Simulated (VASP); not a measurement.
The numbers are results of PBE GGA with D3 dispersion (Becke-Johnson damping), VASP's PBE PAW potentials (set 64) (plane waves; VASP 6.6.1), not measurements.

VASP ran on this input.

### INCAR
```
SYSTEM = WS2 bilayer
PREC = Accurate
ENCUT = 400
EDIFF = 1E-6
NELM = 100
ALGO = Normal
LREAL = .FALSE.
LASPH = .TRUE.
ISMEAR = 0
SIGMA = 0.05
GGA = PE
IVDW = 12
LMAXMIX = 6
LWAVE = .FALSE.
LCHARG = .FALSE.
LDIPOL = .TRUE.
IDIPOL = 3
DIPOL = 0.5 0.5 0.5
LVHAR = .TRUE.
LORBIT = 11
ISIF = 2
ISYM = 0
```

File KPOINTS:
```
Automatic mesh
0
Gamma
12 12 1
0 0 0
```

### KPOINTS_OPT
```
k-points along high-symmetry lines
15
Line-mode
Reciprocal
  0.000000   0.000000   0.000000 ! GAMMA
  0.500000   0.000000   0.000000 ! M

  0.500000   0.000000   0.000000 ! M
  0.333333   0.333333   0.000000 ! K

  0.333333   0.333333   0.000000 ! K
  0.000000   0.000000   0.000000 ! GAMMA
```

POSCAR:
```
WS2 bilayer
1
    3.2231067137     0.0000000000     0.0000000000
   -1.6115533568     2.7912922703     0.0000000000
    0.0000000000     0.0000000000    25.1554149066
W S
2 4
Direct
  0.6666670000   0.3333330000   0.3784581963
  0.3333330000   0.6666670000   0.6215418037
  0.3333330000   0.6666670000   0.4401568582
  0.3333330000   0.6666670000   0.3166562326
  0.6666670000   0.3333330000   0.6833437674
  0.6666670000   0.3333330000   0.5598431418
```

POTCAR, in this order: W_sv S (PBE.64 set). Program: vasp_std.

The run wrote:

### OSZICAR
```
       N       E                     dE             d eps       ncg     rms          rms(c)
DAV:   1     0.430058728275E+03    0.43006E+03   -0.25253E+04  5716   0.121E+03
DAV:   2    -0.175359650732E+02   -0.44759E+03   -0.43861E+03  5870   0.333E+02
DAV:   3    -0.490897927204E+02   -0.31554E+02   -0.31298E+02  5652   0.870E+01
DAV:   4    -0.501358246752E+02   -0.10460E+01   -0.10439E+01  6077   0.165E+01
DAV:   5    -0.501646029360E+02   -0.28778E-01   -0.28762E-01  5761   0.282E+00    0.361E+01
DAV:   6    -0.476236914830E+02    0.25409E+01   -0.16223E+01  5445   0.226E+01    0.162E+01
DAV:   7    -0.473964286191E+02    0.22726E+00   -0.39164E+00  5414   0.927E+00    0.610E+00
DAV:   8    -0.472772072644E+02    0.11922E+00   -0.57568E-01  6288   0.449E+00    0.179E+00
DAV:   9    -0.472777312848E+02   -0.52402E-03   -0.65107E-02  6344   0.130E+00    0.873E-01
DAV:  10    -0.472749573192E+02    0.27740E-02   -0.22767E-02  5824   0.936E-01    0.217E-01
DAV:  11    -0.472747658673E+02    0.19145E-03   -0.26373E-03  5877   0.316E-01    0.162E-01
DAV:  12    -0.472746894320E+02    0.76435E-04   -0.28722E-04  5936   0.109E-01    0.582E-02
DAV:  13    -0.472746756890E+02    0.13743E-04   -0.12254E-04  6033   0.485E-02    0.222E-02
DAV:  14    -0.472747114674E+02   -0.35778E-04   -0.53312E-05  5638   0.331E-02    0.122E-02
DAV:  15    -0.472747596670E+02   -0.48200E-04   -0.14817E-05  5004   0.131E-02    0.111E-02
DAV:  16    -0.472748064726E+02   -0.46806E-04   -0.60785E-06  4838   0.905E-03    0.494E-03
DAV:  17    -0.472748425448E+02   -0.36072E-04   -0.62508E-06  4672   0.680E-03    0.376E-03
DAV:  18    -0.472748599232E+02   -0.17378E-04   -0.12377E-06  4105   0.358E-03    0.136E-03
DAV:  19    -0.472748688626E+02   -0.89394E-05   -0.17107E-06  3963   0.303E-03    0.198E-03
DAV:  20    -0.472748812822E+02   -0.12420E-04   -0.33313E-07  3844   0.194E-03    0.975E-04
DAV:  21    -0.472748894384E+02   -0.81562E-05   -0.30899E-07  3850   0.141E-03    0.514E-04
DAV:  22    -0.472748933008E+02   -0.38624E-05   -0.12482E-07  3674   0.816E-04    0.286E-04
DAV:  23    -0.472748952308E+02   -0.19300E-05   -0.81461E-08  3606   0.540E-04    0.202E-04
DAV:  24    -0.472748963264E+02   -0.10956E-05   -0.55579E-08  3400   0.414E-04    0.948E-05
DAV:  25    -0.472748965917E+02   -0.26535E-06   -0.17201E-08  3127   0.246E-04
   1 F= -.49396750E+02 E0= -.49396750E+02  d E =-.201933E-10
       N       E                     dE             ncg
```

File OUTCAR:
```
------------------------ aborting loop because EDIFF is reached ----------------------------------------
 Edisp (eV)   -2.12185
  FORCE on cell =-STRESS in cart. coord.  units (eV):
  Direction    XX          YY          ZZ          XY          YZ          ZX
  --------------------------------------------------------------------------------------
  Total      -4.03096    -4.03091    -0.26980     0.00004     0.00000    -0.00000
  in kB     -28.53698   -28.53661    -1.91005     0.00031     0.00000    -0.00000
  external pressure =      -19.66 kB  Pullay stress =        0.00 kB
  volume of cell :      226.31
      direct lattice vectors                 reciprocal lattice vectors
     3.223106714  0.000000000  0.000000000     0.310259662  0.179128501  0.000000000
    -1.611553357  2.791292270  0.000000000     0.000000000  0.358257002  0.000000000
     0.000000000  0.000000000 25.155414907     0.000000000  0.000000000  0.039752872
 POSITION                                       TOTAL-FORCE (eV/Angst)
 -----------------------------------------------------------------------------------
      1.61155      0.93043      9.52027        -0.000065      0.000038     -0.002823
     -0.00000      1.86086     15.63514         0.000065     -0.000038      0.002823
     -0.00000      1.86086     11.07233         0.000033     -0.000019      0.018559
     -0.00000      1.86086      7.96562         0.000033     -0.000019      0.017987
      1.61155      0.93043     17.18980        -0.000033      0.000019     -0.017988
      1.61155      0.93043     14.08309        -0.000033      0.000019     -0.018557
 -----------------------------------------------------------------------------------
    total drift:                               -0.000000      0.000000      0.000002
  FREE ENERGIE OF THE ION-ELECTRON SYSTEM (eV)
  ---------------------------------------------------
  free  energy   TOTEN  =       -49.3967503448 eV

  energy  without entropy=      -49.3967503448  energy(sigma->0) =      -49.39675034

 total charge

# of ion       s       p       d       tot
------------------------------------------
    1        2.316   6.312   3.343  11.972
    2        2.316   6.312   3.343  11.972
    3        1.359   2.356   0.000   3.714
    4        1.357   2.355   0.000   3.713
    5        1.357   2.355   0.000   3.713
    6        1.359   2.356   0.000   3.714
--------------------------------------------------
tot         10.065  22.045   6.687  38.797
```
(Selected blocks of OUTCAR.)

The cell holds a wide vacuum, so values per volume refer to the whole cell.

The cell is a sheet with vacuum, built from a generated structure.
